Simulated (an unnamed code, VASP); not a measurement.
## Cross-check of Na (linear Na chain) between VASP and the unnamed code

Wanted: the spread between two codes on one cell, functional and k mesh. The structure shown is the end of the unnamed-code relaxation below.

Program: the unnamed code. Level of theory: plane waves, with VASP 6.6.1 beside it; PBE and LDA. Results are calculated unless marked as measured.

## Step 1: The structure

The cell holds 1 atom: 1 Na. Cell: a = 7.500 Å, b = 7.500 Å, c = 3.370 Å, α = 90.0°, β = 90.0°, γ = 90.0°. Vacuum lies along a and b. The structure's axis is c.

## Step 2: unnamed code: relaxation, PBE

The unnamed code runs on its default PAW (the set named soft_2) files.

This run makes the geometry at which the two programs are then compared.

Input file input.yaml:

```yaml
crystal:
  lattice:
    - [7.5, 0.0, 0.0]
    - [0.0, 7.5, 0.0]
    - [0.0, 0.0, 3.0876]
  atoms:
    - { symbol: Na, position: [0.5, 0.5, 0.0] }
kpoints:
  mp_grid: { grid: [1, 1, 26] }
scf:
  occupations: { method: fermi_dirac, width: 0.05 }
hamiltonian:
  xc: pbe
relax:
  cell: { fix: [a, b, alpha, beta, gamma] }
  max_steps: 60
```

Command:

```
$ dft run input.yaml --threads 4 --pin off --max-ram 8192MiB --backend cpu --events-out ev --progress --plain --runs-dir out
```

Numbers of over 12 decimals in the logs are rounded to 6 here.

The program printed:

```text
Engine: dft, x86_64-unknown-linux-gnu
Pseudopotentials: kind: paw
Pseudopotential: Na, paw, valence charge 9, recommended cutoff 420 eV (normal), Na.paw
Functional definition: PBE
  parameter kappa = 0.804
  parameter beta = 0.066725
  exchange = pbe_x(kappa = kappa, mu = beta*pi^2/3)
  correlation = pbe_c(beta = beta)
Crystal: 1 atoms, lattice volume = 173.678 Å³
Basis set: ecut = 420 eV, 3395 PW (Γ), exchange–correlation on 108×108×48 points (8 copies of the dense FFT grid, shifted against one another)
Bands: 9, of which v1, the nominal top of the filled ones, is band 5 counted from 1 (4 counted from 0)
Symmetry: 16 space group operations
Space group: P4/mmm (ITA 123), of the structure as read, at distance tolerance 5.6e-5 Å
k-points: 14 of 26
Non-local potential: Na, projectors of the file, l = 0: 3, l = 1: 2, l = 2: 1
PAW form: soft (Blöchl's): semilocal exchange-correlation on the pseudo side does not see the compensation charge
PAW one-centre angular grid: Na, 110 points (default); XC on 64 Gauss nodes
Initial density: superposition of atomic densities (neutral atoms: chi_scale 0, normalization atom), corrected by the library's trained network
Initial wavefunctions: pseudopotential atomic-orbital guess
Functional: x = pbe(κ = 0.804, μ = 0.219515), c = pbe(β = 0.066725)
SCF iter   1: F=—  HF=-1485.920235 eV  |F-HF|=—  |Δ(HF+E_count)|=         —  Δρ=9.27e-4  dr2=1.28e-2  ethr=1.77e-3  ⟨swp⟩=5.1  Hψ=775  notcnv=0
preconditioner: auto → none  [insulator: Δε(μ)=0.304 eV  Ē_g=4.104 eV  σ=0.050 eV  W_gap=0.91  n_scr=8 (ndim 8)  ℏωp=2.8 eV  f_vac=0.573  D(μ)=0.27/eV (n_scr^D=0)  ε∞_Penn≈1.5]
SCF iter   2: F=—  HF=-1485.919291 eV  |F-HF|=—  |Δ(HF+E_count)|=   9.45e-4  Δρ=3.76e-4  dr2=2.12e-3  ethr=1.42e-4  ⟨swp⟩=2.0  Hψ=300  notcnv=0  defer=3
SCF iter   3: F=—  HF=-1485.920375 eV  |F-HF|=—  |Δ(HF+E_count)|=   1.08e-3  Δρ=6.58e-5  dr2=2.49e-5  ethr=2.36e-5  ⟨swp⟩=2.0  Hψ=190  notcnv=0  defer=3
SCF iter   4: F=—  HF=-1485.920457 eV  |F-HF|=—  |Δ(HF+E_count)|=   8.26e-5  Δρ=3.24e-5  dr2=9.21e-7  ethr=2.77e-7  ⟨swp⟩=2.8  Hψ=227  notcnv=0  defer=3
SCF iter   5: F=—  HF=-1485.920457 eV  |F-HF|=—  |Δ(HF+E_count)|=   3.81e-7  Δρ=1.26e-5  dr2=1.25e-7  ethr=1.02e-8  ⟨swp⟩=2.0  Hψ=186  notcnv=0  defer=3
SCF iter   6: F=-1485.920457 eV  HF=-1485.920457 eV  |F-HF|=8.51e-9  |Δ(HF+E_count)|=   6.08e-9  Δρ=3.96e-6  dr2=1.35e-8  ethr=1.11e-9  ⟨swp⟩=3.6  Hψ=318  notcnv=0
SCF 1 converged in 6 iterations: F = -1485.920457 eV  dr2 = 1.35e-8
  greatest PAW one-centre occupation: 0.999 electrons in one spin orbital (limit 2), on the Na atom at site 0 (counted from 0), in its partial waves of l = 0
relax step   1: F+E_penalty+E_count = -1485.92045710 eV  Δ(F+E_penalty+E_count) = +0.000e0 eV  max|allowed force component| = 0.000e0 eV/Å  Δτ_max = 0.0000 Å  P = -0.059 GPa  Ω = 173.678 Å³  fix = [a, b, alpha, beta, gamma]  reactions: a -0.377, b -0.377 GPa  (6 SCF iters, dr2 threshold 1.00e-7 eV, accepted)
[...]
relax step   2: F+E_penalty+E_count = -1485.92606401 eV  Δ(F+E_penalty+E_count) = -5.607e-3 eV  max|allowed force component| = 0.000e0 eV/Å  Δτ_max = 0.0000 Å  P = -0.083 GPa  Ω = 175.344 Å³  energy of the carried Pulay correction = -3.541e-6 eV  fix = [a, b, alpha, beta, gamma]  reactions: a -0.375, b -0.375 GPa  (3 SCF iters, dr2 threshold 1.00e-7 eV, accepted)
[...]
relax step   3: F+E_penalty+E_count = -1485.94375733 eV  Δ(F+E_penalty+E_count) = -1.769e-2 eV  max|allowed force component| = 0.000e0 eV/Å  Δτ_max = 0.0000 Å  P = -0.183 GPa  Ω = 183.810 Å³  energy of the carried Pulay correction = -2.065e-5 eV  fix = [a, b, alpha, beta, gamma]  reactions: a -0.365, b -0.365 GPa  (4 SCF iters, dr2 threshold 1.00e-7 eV, accepted)
[...]
relax step   4: F+E_penalty+E_count = -1485.94684550 eV  Δ(F+E_penalty+E_count) = -3.088e-3 eV  max|allowed force component| = 0.000e0 eV/Å  Δτ_max = 0.0000 Å  P = -0.230 GPa  Ω = 188.562 Å³  energy of the carried Pulay correction = -2.963e-5 eV  fix = [a, b, alpha, beta, gamma]  reactions: a -0.361, b -0.361 GPa  (3 SCF iters, dr2 threshold 8.17e-8 eV, accepted)
[...]
relax step   5: F+E_penalty+E_count = -1485.94694379 eV  Δ(F+E_penalty+E_count) = -9.829e-5 eV  max|allowed force component| = 0.000e0 eV/Å  Δτ_max = 0.0000 Å  P = -0.239 GPa  Ω = 189.536 Å³  energy of the carried Pulay correction = -3.142e-5 eV  fix = [a, b, alpha, beta, gamma]  reactions: a -0.360, b -0.360 GPa  (5 SCF iters, accepted)
[...]
relax step   6: F+E_penalty+E_count = -1485.94718113 eV  Δ(F+E_penalty+E_count) = -2.373e-4 eV  max|allowed force component| = 0.000e0 eV/Å  Δτ_max = 0.0000 Å  P = -0.236 GPa  Ω = 189.536 Å³  fix = [a, b, alpha, beta, gamma]  reactions: a -0.359, b -0.359 GPa  stress off target by 1.19e-2 GPa on what of the cell is left free  SCF on the basis re-selected at this cell (its energy is not comparable with the rows above)  (11 SCF iters)
basis re-selected at this cell: Δ(F+E_penalty+E_count) = -2.373e-4 eV, ΔP = +0.004 GPa vs the last step (what re-selecting the basis moved, of the pressure what is left beyond the Pulay correction that the steps carried, after the strain that the cell walked since its last selection, with what the two solves' SCF thresholds leave and, on support functions, any second-order correction that the steps lacked; it is no measure of the basis error at this ecutwfc). This SCF's stress stands 1.19e-2 GPa from its target on what of the cell is left free (relax.cell.stress_tol is 5.00e-2 GPa) and its largest allowed force component is 0.00e0 eV/Å (relax.f_tol is 1.00e-2 eV/Å): [rest of the remark cut]
SCF converged after 11 iterations
Free energy (F): -1485.947181 eV
Harris-Foulkes:  -1485.947181 eV  (|F-HF|=1.50e-11)
Internal energy: -1485.943128 eV  (E = F + TS)
E sigma→0 (E₀):  -1485.945155 eV
Entropy (-TS):   -0.004053 eV (-4.053 meV/atom)
Fermi energy:    -2.214229 eV
--- Per-component energies (eV) ---
  E_band       = -279.715435
  E_kinetic    = 119.350146
  E_local      = -1979.776210  (includes V_loc(G=0)·N_el)
  E_nonlocal   = 115.024005
  E_hartree    = 776.926239
  E_xc         = -37.435635
  E_vxc        = -48.057242  (∫ρ·V_xc dr)
  E_paw        = -263.225141  (= ΣΔE_a)
  E_vpaw       = -40.108538  (= ΣTr[D̂ρ^β])
  E_aug_tail   = -0.000032  (compensation charges beyond the density's cutoff)
  E_ewald      = -216.806500
  E_smearing   = -0.004053  (= −TS)
  E_closure    = -0.000000  (closes the sum)
  Σ components = -1485.947181   (vs F -1485.947181, Δ=0.00e0)
--- Forces (eV/Å), atoms counted from 1 ---
  atom   1  Na     0.00000000     0.00000000     0.00000000
  max |Σ_I F_I| component: 0.00e0 eV/Å
--- Stress (GPa, compression-positive) ---
       -0.359223       0.000000       0.000000
        0.000000      -0.359223       0.000000
        0.000000       0.000000       0.011921
  P = ⅓ Tr σ = -0.2355 GPa (-2.355 kbar)
--- Relaxed structure (5 steps of the walk, 5 accepted, 1 SCFs on fresh bases) ---
  F+E_penalty+E_count = -1485.94718113 eV   max|allowed force component| = 0.000e0 eV/Å   (the final SCF, on the basis selected at the relaxed cell)
  cell:  # Å, volume = 189.5360 Å³
    - [7.5, 0.0, 0.0]
    - [0.0, 7.5, 0.0]
    - [0.0, 0.0, 3.369529]
  atoms:
    - { symbol: Na, position: [0.5, 0.5, 0.0] }
```

Elapsed: 10 s, on 4 threads of AMD EPYC 7R43 (Zen 3), shared host.

## Step 3: VASP: single point, PBE, pair 1

The same cell, functional, mesh and smearing now go to VASP, with its own data sets.

Lines of VASP's logs that name or quote its potential files are left out.

Input file INCAR:

```
SYSTEM = Na
PREC = Accurate
ENCUT = 500
EDIFF = 1E-06
NELM = 120
ISMEAR = -1
SIGMA = 0.05
LREAL = .FALSE.
ALGO = Normal
GGA = PE
NBANDS = 9
LORBIT = 11
LWAVE = .FALSE.
LCHARG = .FALSE.
ISIF = 2
LASPH = .TRUE.
GGA_COMPAT = .FALSE.
KPAR = 2
```

Input file POSCAR:

```
Na
1.0
    7.5000000000      0.0000000000      0.0000000000
    0.0000000000      7.5000000000      0.0000000000
    0.0000000000      0.0000000000      3.3695287077
Na
1
Direct
    0.5000000000      0.5000000000      0.0000000000
```

Input file KPOINTS:

```
Automatic mesh
0
Gamma
1 1 26
0 0 0
```

The projector-augmented-wave data sets are Na_pv (PBE family, release 64).

Command:

```
$ mpirun -np 2 vasp_std
```

The program printed:

```text
[banner, memory and clock lines left out]
running    2 mpi-ranks, on    1 nodes
 distrk:  each k-point on    1 cores,    2 groups
 distr:  one band on    1 cores,    1 groups

 POSCAR found type information on POSCAR Na
 POSCAR found :  1 types and       1 ions
 LDA part: xc-table for (Slater+PW92), standard interpolation
 POSCAR, INCAR and KPOINTS ok, starting setup
 FFT: planning ... GRIDC
 FFT: planning ... GRID_SOFT
 FFT: planning ... GRID
 WAVECAR not read
 entering main loop
       N       E                     dE             d eps       ncg     rms          rms(c)
DAV:   1     0.113635985149E+02    0.11364E+02   -0.32209E+03   348   0.440E+02
DAV:   2    -0.459712743094E+00   -0.11823E+02   -0.11810E+02   272   0.986E+01
DAV:   3    -0.828391643302E+00   -0.36868E+00   -0.36863E+00   280   0.215E+01
DAV:   4    -0.835062596241E+00   -0.66710E-02   -0.66708E-02   283   0.257E+00
DAV:   5    -0.835246493798E+00   -0.18390E-03   -0.18390E-03   298   0.454E-01    0.193E-01
DAV:   6    -0.838639304452E+00   -0.33928E-02   -0.11020E-03   271   0.201E-01    0.137E-01
DAV:   7    -0.842280760355E+00   -0.36415E-02   -0.60727E-03   271   0.327E-01    0.148E-02
DAV:   8    -0.842327176850E+00   -0.46416E-04   -0.11998E-04   275   0.963E-02    0.550E-03
DAV:   9    -0.842339790057E+00   -0.12613E-04   -0.27149E-05   263   0.238E-02    0.244E-03
DAV:  10    -0.842341591912E+00   -0.18019E-05   -0.32784E-06   260   0.138E-02    0.965E-04
DAV:  11    -0.842342547832E+00   -0.95592E-06   -0.92204E-07   257   0.225E-03
   1 F= -.84234255E+00 E0= -.84031752E+00  d E =-.405006E-02
```

From OUTCAR (step 3):

```text
ion  position               nearest neighbor table
   1  0.500  0.500  0.000-

  LATTYP: Found a simple tetragonal cell.
 ALAT       =     7.5000000000
 C/A-ratio  =     0.4492704944

 Subroutine GETGRP returns: Found 16 space group operations
 (whereof 16 operations were pure point group operations)

The static configuration has the point symmetry D_4h.

 Found     14 irreducible k-points:

   k-points           NKPTS =     14   k-points in BZ     NKDIM =     14   number of bands    NBANDS=      9

   dimension x,y,z NGX =    56 NGY =   56 NGZ =   28
   dimension x,y,z NGXF=   112 NGYF=  112 NGZF=   56

   ENCUT  =  500.0 eV  36.75 Ry    6.06 a.u.  13.67 13.67  6.14*2*pi/ulx,y,z

   NELECT =       7.0000    total number of electrons

 k-points in reciprocal lattice and weights: Automatic mesh
   0.00000000  0.00000000  0.00000000       0.038
   0.00000000  0.00000000  0.03846154       0.077
   0.00000000  0.00000000  0.07692308       0.077
   0.00000000  0.00000000  0.11538462       0.077
   0.00000000  0.00000000  0.15384615       0.077
   0.00000000  0.00000000  0.19230769       0.077
   0.00000000  0.00000000  0.23076923       0.077
   0.00000000  0.00000000  0.26923077       0.077
   0.00000000  0.00000000  0.30769231       0.077
[...]
0.00000000  0.00000000  0.46153846       0.077
   0.00000000  0.00000000  0.50000000       0.038

 average (electrostatic) potential at core
       1 -53.6749

 E-fermi :  -2.4907

 k-point     1 :       0.0000    0.0000    0.0000
  band No.  band energies     occupation
      1     -27.8811      2.00000
      2     -27.8811      2.00000
      3     -27.8513      2.00000
      4      -3.3367      2.00000
      5      -0.2587      0.00000
      6      -0.2587      0.00000
      7       0.4010      0.00000
      8       0.8690      0.00000
      9       2.8557      0.00000

 k-point     2 :       0.0000    0.0000    0.0385
  band No.  band energies     occupation
      1     -27.8810      2.00000
      2     -27.8810      2.00000
      3     -27.8521      2.00000
      4      -3.3166      2.00000
      5      -0.2400      0.00000
      6      -0.2400      0.00000
      7       0.4204      0.00000
      8       0.8886      0.00000
      9       2.8753      0.00000

 k-point     3 :       0.0000    0.0000    0.0769
  band No.  band energies     occupation
      1     -27.8808      2.00000
      2     -27.8808      2.00000
      3     -27.8542      2.00000
      4      -3.2564      2.00000
      5      -0.1836      0.00000
      6      -0.1836      0.00000
      7       0.4787      0.00000
      8       0.9473      0.00000
      9       2.9339      0.00000

  Total       -0.4262302     -0.4262302      0.0114301      0.0000000      0.0000000      0.0000000
  in kB       -3.6029907     -3.6029907      0.0966206      0.0000000      0.0000000      0.0000000
  external PRESSURE =      -2.3697869 kB  Pullay stress =       0.0000000 kB

  energy-cutoff  :      500.00
  volume of cell :      189.54
      direct lattice vectors                 reciprocal lattice vectors
     7.500000000  0.000000000  0.000000000     0.133333333  0.000000000  0.000000000
     0.000000000  7.500000000  0.000000000     0.000000000  0.133333333  0.000000000
     0.000000000  0.000000000  3.369528708     0.000000000  0.000000000  0.296777409

 POSITION                                       TOTAL-FORCE (eV/Angst)
 -----------------------------------------------------------------------------------
      3.75000      3.75000      0.00000         0.000000      0.000000      0.000000
 -----------------------------------------------------------------------------------
    total drift:                                0.000000      0.000000      0.000000

  FREE ENERGIE OF THE ION-ELECTRON SYSTEM (eV)
  ---------------------------------------------------
  free  energy   TOTEN  =        -0.8423425478 eV

  energy  without entropy=       -0.8382924897  energy(sigma->0) =       -0.84031752

 total charge
# of ion       s       p       d       tot
------------------------------------------
    1        0.114   5.943   0.000   6.058

[... 3 further parts left out ...]
```

## Step 4: Comparison

Known differences besides the potentials themselves: the data sets hold 9 valence electrons in the unnamed code (on its default PAW (the set named soft_2) files) and 7 in VASP; the cutoff is 420 eV in the unnamed code and 500 eV in VASP; the unnamed code's pressure holds a Pulay correction, VASP's none. Total energies have different zeros and are not compared.

Both answers:

```tsv
quantity	unnamed code	VASP	difference
pressure (GPa)	-0.24	-0.24	0.00
```

## Step 5: unnamed code: relaxation, LDA

This run makes the geometry at which the two programs are then compared. The cell compared in this pair holds 183.36 Å³, against 189.54 Å³ for the pair before.

The structure compared here is the end of the unnamed-code relaxation.

input.yaml, the sections that differ from step 2:

```yaml
crystal:
  lattice:
    - [7.5, 0.0, 0.0]
    - [0.0, 7.5, 0.0]
    - [0.0, 0.0, 3.0876]
  atoms:
    - { symbol: Na, position: [0.5, 0.5, 0.0], spin: 0.5 }
magnetization:
  spin_polarized: true
hamiltonian:
  xc: lda
# kpoints, scf, relax: as in step 2
```

Command:

```
$ dft run input.yaml --threads 4 --pin off --max-ram 8192MiB --backend cpu --events-out ev --progress --plain --runs-dir out
```

The program printed:

```text
[...]
Crystal: 1 atoms, lattice volume = 173.678 Å³
Basis set: ecut = 420 eV, 3395 PW (Γ)
Bands: 9, of which v1, the nominal top of the filled ones, is band 5 counted from 1 (4 counted from 0)
Symmetry: 16 space group operations
[...]
k-points: 14 of 26
[...]
Starting moments: Σ|m| = 0.5 μB on 1 of 1 site
[...]
-0.382712       0.000000       0.000000
        0.000000      -0.382712       0.000000
        0.000000       0.000000       0.007795
  P = ⅓ Tr σ = -0.2525 GPa (-2.525 kbar)
--- Relaxed structure (4 steps of the walk, 4 accepted, 1 SCFs on fresh bases) ---
[...]
cell:  # Å, volume = 183.3602 Å³
    - [7.5, 0.0, 0.0]
    - [0.0, 7.5, 0.0]
    - [0.0, 0.0, 3.259736]
  atoms:
    - { symbol: Na, position: [0.5, 0.5, 0.0] }
[key lines of the parts left out:]
SCF converged after 6 iterations
Magnetization: -0.0000 μB (4.5000 up, 4.5000 down)
Free energy (F): -1466.059694 eV
Fermi energy:    -2.318674 eV
```

The job ended after 14 s (4 threads of AMD EPYC 7R43 (Zen 3), shared host).

## Step 6: VASP: single point, LDA

The same cell, functional (in two slightly different forms), mesh and smearing now go to VASP, with its own data sets.

Changes to INCAR since step 3:

```diff
@@ -4,3 +4,3 @@
 EDIFF = 1E-06
-NELM = 120
+NELM = 200
 ISMEAR = -1
@@ -9,4 +9,6 @@
 ALGO = Normal
-GGA = PE
-NBANDS = 9
+GGA = CA
+NBANDS = 10
+ISPIN = 2
+MAGMOM = -0
 LORBIT = 11
```

Changes to POSCAR since step 3:

```diff
@@ -4,3 +4,3 @@
     0.0000000000      7.5000000000      0.0000000000
-    0.0000000000      0.0000000000      3.3695287077
+    0.0000000000      0.0000000000      3.2597363713
 Na
```

KPOINTS is that of step 3.

The projector-augmented-wave data sets are Na_pv (LDA family, release 64).

Command:

```
$ mpirun -np 2 vasp_std
```

The program printed:

```text
[banner, memory and clock lines left out]
running    2 mpi-ranks, on    1 nodes
[...]
LDA part: xc-table for (Slater(with rela. corr.)+CA(PZ))
 , standard interpolation
 POSCAR, INCAR and KPOINTS ok, starting setup
[...]
entering main loop
       N       E                     dE             d eps       ncg     rms          rms(c)
DAV:   1     0.849582289236E+01    0.84958E+01   -0.33036E+03   768   0.408E+02
DAV:   2    -0.660745745155E+00   -0.91566E+01   -0.91379E+01   624   0.830E+01
DAV:   3    -0.896176552390E+00   -0.23543E+00   -0.23534E+00   642   0.155E+01
DAV:   4    -0.899991960302E+00   -0.38154E-02   -0.38151E-02   674   0.182E+00
[...]
DAV:   8    -0.903735473758E+00   -0.15125E-04   -0.10317E-04   634   0.888E-02    0.518E-03
DAV:   9    -0.903739693038E+00   -0.42193E-05   -0.58395E-06   588   0.175E-02    0.265E-03
DAV:  10    -0.903740332044E+00   -0.63901E-06   -0.11354E-06   606   0.750E-03
   1 F= -.90374033E+00 E0= -.90194785E+00  d E =-.358497E-02  mag=     0.0000
```

[end of part 1 of 2]

[Lines on the potential files, build, host, timing and source positions are cut from VASP's logs without a mark.]

[Logs are printed without paths, hosts, clocks, repeated set-up lines and the standing remarks that a program may print on its own settings, such as how far it seeks lower states.]

[Hosts, paths, dates, database ids (printed as entryN), source tags and the programs' standing remarks are cut or masked in the printed files.]

[VASP runs that did not converge can be left out without a line of their own.]
